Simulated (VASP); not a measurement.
```
Mo
1.0
   -1.55719     1.55719     1.55719
    1.55719    -1.55719     1.55719
    1.55719     1.55719    -1.55719
Mo
1
Cartesian
  0.00000   0.00000   0.00000
```

All values below come from LDA (Ceperley-Alder, Perdew-Zunger), VASP's LDA PAW potentials (set 64) (plane waves; VASP 6.6.1). Settings: 480 eV cut-off, 20×20×20 Γ-centred mesh, first-order Methfessel-Paxton smearing of 0.10 eV, potentials Mo_sv.

Each row applies one change to this cell, which was relaxed at other settings and keeps the small stress of the first row; at a fixed cut-off the stress holds a Pulay part, so it need not integrate to ΔE exactly. Stress is in GPa, positive when the cell is compressed.

```json
[
 {"change": "none", "ΔE (meV/atom)": "0.0", "σxx": "0.47", "σyy": "0.47", "σzz": "0.47", "largest shear component, with its sign (GPa)": "0.00", "largest force (eV/Å)": "0.000"},
 {"change": "uniaxial strain of +0.5 % along z", "ΔE (meV/atom)": "0.3", "σxx": "-0.46", "σyy": "-0.46", "σzz": "-2.00", "largest shear component, with its sign (GPa)": "0.00", "largest force (eV/Å)": "0.000"},
 {"change": "uniaxial strain of -0.5 % along z", "ΔE (meV/atom)": "0.9", "σxx": "1.42", "σyy": "1.42", "σzz": "3.03", "largest shear component, with its sign (GPa)": "0.00", "largest force (eV/Å)": "0.000"},
 {"change": "uniaxial strain of +1.0 % along z", "ΔE (meV/atom)": "1.8", "σxx": "-1.37", "σyy": "-1.37", "σzz": "-4.38", "largest shear component, with its sign (GPa)": "0.00", "largest force (eV/Å)": "0.000"},
 {"change": "uniaxial strain of -1.0 % along z", "ΔE (meV/atom)": "3.0", "σxx": "2.39", "σyy": "2.39", "σzz": "5.68", "largest shear component, with its sign (GPa)": "0.00", "largest force (eV/Å)": "0.000"},
 {"change": "uniaxial strain of +1.5 % along z", "ΔE (meV/atom)": "4.3", "σxx": "-2.25", "σyy": "-2.25", "σzz": "-6.71", "largest shear component, with its sign (GPa)": "0.00", "largest force (eV/Å)": "0.000"},
 {"change": "uniaxial strain of -1.5 % along z", "ΔE (meV/atom)": "6.4", "σxx": "3.38", "σyy": "3.38", "σzz": "8.42", "largest shear component, with its sign (GPa)": "0.00", "largest force (eV/Å)": "0.000"},
 {"change": "uniaxial strain of +2.0 % along z", "ΔE (meV/atom)": "7.9", "σxx": "-3.10", "σyy": "-3.10", "σzz": "-8.98", "largest shear component, with its sign (GPa)": "0.00", "largest force (eV/Å)": "0.000"},
 {"change": "uniaxial strain of -2.0 % along z", "ΔE (meV/atom)": "11.1", "σxx": "4.39", "σyy": "4.39", "σzz": "11.22", "largest shear component, with its sign (GPa)": "0.00", "largest force (eV/Å)": "0.000"},
 {"change": "uniaxial strain of +2.5 % along z", "ΔE (meV/atom)": "12.6", "σxx": "-3.92", "σyy": "-3.92", "σzz": "-11.21", "largest shear component, with its sign (GPa)": "0.00", "largest force (eV/Å)": "0.000"},
 {"change": "uniaxial strain of -2.5 % along z", "ΔE (meV/atom)": "17.1", "σxx": "5.42", "σyy": "5.42", "σzz": "14.11", "largest shear component, with its sign (GPa)": "0.00", "largest force (eV/Å)": "0.000"},
 {"change": "uniaxial strain of +3.0 % along z", "ΔE (meV/atom)": "18.3", "σxx": "-4.70", "σyy": "-4.70", "σzz": "-13.39", "largest shear component, with its sign (GPa)": "0.00", "largest force (eV/Å)": "0.000"},
 {"change": "uniaxial strain of -3.0 % along z", "ΔE (meV/atom)": "24.4", "σxx": "6.47", "σyy": "6.47", "σzz": "17.13", "largest shear component, with its sign (GPa)": "0.00", "largest force (eV/Å)": "0.000"}
]
```

Failed runs are left out, and for metals the shear rows, which the mesh's noise covers.

The compound is Mo in the bcc structure.
